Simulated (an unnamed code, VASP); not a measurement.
**Two plane-wave programs on TlF**

```xyz
4
Lattice="4.7847 0.0000 0.0000 -2.3923 3.9977 0.0000 0.0000 0.0000 5.5792" Properties=species:S:1:pos:R:3 pbc="T T T"
Tl    0.0000    2.5949   -0.3493
Tl    2.3923    1.4028    2.4403
F     0.0000    2.7660    2.4415
F     2.3923    1.2317    5.2311
```

Change from the starting cell: uniaxial_x strain +3.6%.

Alike in both runs: task single point; functional PBE; k mesh 6 × 6 × 6; occupations fermi-dirac, width 0.02 eV; no spin polarisation.

|  | VASP | unnamed code |
| --- | --- | --- |
| version | VASP 6.6.1 | unnamed code |
| potentials or method | VASP PAW PBE potentials, release 64 (Tl_d, F) | plane waves, PAW |
| plane-wave cutoff (eV) | 520 | 420 |
| valence electrons in the cell | 40 | 40 |

The unnamed code gave:

* gap on the k mesh at the Fermi level (eV): 3.04
* pressure (GPa): 0.7
* largest component of the traceless stress (GPa): 0.36
* rms of the force components (eV/Å): 0.014

Which values does VASP return?

gap on the k mesh at the Fermi level (eV): 3.04; pressure (GPa): 0.6; largest component of the traceless stress (GPa): 0.36; rms of the force components (eV/Å): 0.015.

Atom by atom the forces differ by 0.001 eV/Å (rms over components).

Caveats: spin-orbit coupling is left out, which as a rule narrows the gap of such compounds by several tenths of an eV. A k mesh can miss the band edges.

Cost of the runs:

- unnamed code: 2.4 s of wall time on 4 threads (processor not recorded), started by `dft run input.yaml --threads 4 --pin off --max-ram 3686MiB --backend cpu --events-out ev --progress --plain --runs-dir out`.

Each time is that of a single run on a shared host, so it is rough. A time includes anything else that the run computed. The unnamed code was a development build. These times show the scale of the cost.
